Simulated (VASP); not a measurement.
PbF$_{2}$ (fluorite) is relaxed at rising pressure, each step from the one before. Symmetry mostly holds the structure type, and other phases were not tried. The k-mesh is the same at every pressure.

Consider the following.

```cif
data_F8Pb4
_chemical_formula_sum 'Pb4 F8'
_space_group_name_H-M_alt 'Fm-3m'
_space_group_IT_number 225
_space_group_name_Hall '-F 4 2 3'
_cell_length_a 5.89491
_cell_length_b 5.89491
_cell_length_c 5.89491
_cell_angle_alpha 90.000
_cell_angle_beta 90.000
_cell_angle_gamma 90.000
loop_
_atom_site_label
_atom_site_type_symbol
_atom_site_symmetry_multiplicity
_atom_site_Wyckoff_symbol
_atom_site_fract_x
_atom_site_fract_y
_atom_site_fract_z
_atom_site_occupancy
Pb1 Pb 4 a 0.00000 0.00000 0.00000 1
F1 F 8 c 0.25000 0.25000 0.25000 1
```
(The calculation used a cell of 3 atoms; values per cell refer to that cell.)

These are PBEsol GGA, VASP's PBE PAW potentials (set 64) (plane waves; VASP) values and carry that method's errors. Run with 620 eV cut-off, 7×7×7 Γ-centred mesh, Gaussian smearing of 0.050 eV, potentials Pb_d F.

Unless said otherwise, spin-orbit coupling is left out, though it shifts the bands of the heavy elements here.

```json
[
 {"P (GPa)": "0", "V (Å³/atom)": "17.07", "H − H(0) (eV/atom)": "0.000", "space group": "Fm-3m", "k-mesh": "7×7×7"},
 {"P (GPa)": "5", "V (Å³/atom)": "16.11", "H − H(0) (eV/atom)": "0.519", "space group": "Fm-3m", "k-mesh": "7×7×7"},
 {"P (GPa)": "10", "V (Å³/atom)": "[?]", "H − H(0) (eV/atom)": "[?]", "space group": "Fm-3m", "k-mesh": "7×7×7"},
 {"P (GPa)": "20", "V (Å³/atom)": "14.38", "H − H(0) (eV/atom)": "1.941", "space group": "Fm-3m", "k-mesh": "7×7×7"},
 {"P (GPa)": "30", "V (Å³/atom)": "13.62", "H − H(0) (eV/atom)": "2.815", "space group": "Fm-3m", "k-mesh": "7×7×7"},
 {"P (GPa)": "45", "V (Å³/atom)": "[?]", "H − H(0) (eV/atom)": "[?]", "space group": "Fm-3m", "k-mesh": "7×7×7"}
]
```

Q: What belongs in the gaps?

A: 
- 45, V (Å³/atom): 12.76
- 45, H − H(0) (eV/atom): 4.050
- 10, V (Å³/atom): 15.40
- 10, H − H(0) (eV/atom): 1.012

Pressures at which the relaxation failed are left out.

The compound is PbF2 in the fluorite structure, the β form.
